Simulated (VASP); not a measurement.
Calculation: LDA (Ceperley-Alder, Perdew-Zunger), VASP's LDA PAW potentials (set 64) (plane waves; VASP 6.6.1). For the first row: Run with 400 eV cut-off, 13×13×13 Γ-centred mesh, tetrahedra with Blöchl corrections, potentials In_d As.

```
system                    energy (eV/atom)
------------------------  ----------------
InAs (space group Fm-3m)           -4.3804
In (bct)                           -3.2172
As (a7)                            -5.3919
```

The references are the elements' solids at the same level; no temperature or zero-point terms are added.

Question: What is the formation energy per atom of InAs in this rocksalt structure, a high-pressure phase (the ground state is zinc blende)?

Answer: The references average (1×(-3.2172) + 1×(-5.3919))/2 = -4.3045 eV, so the formation energy is -4.3804 − (-4.3045) = -0.076 eV/atom.
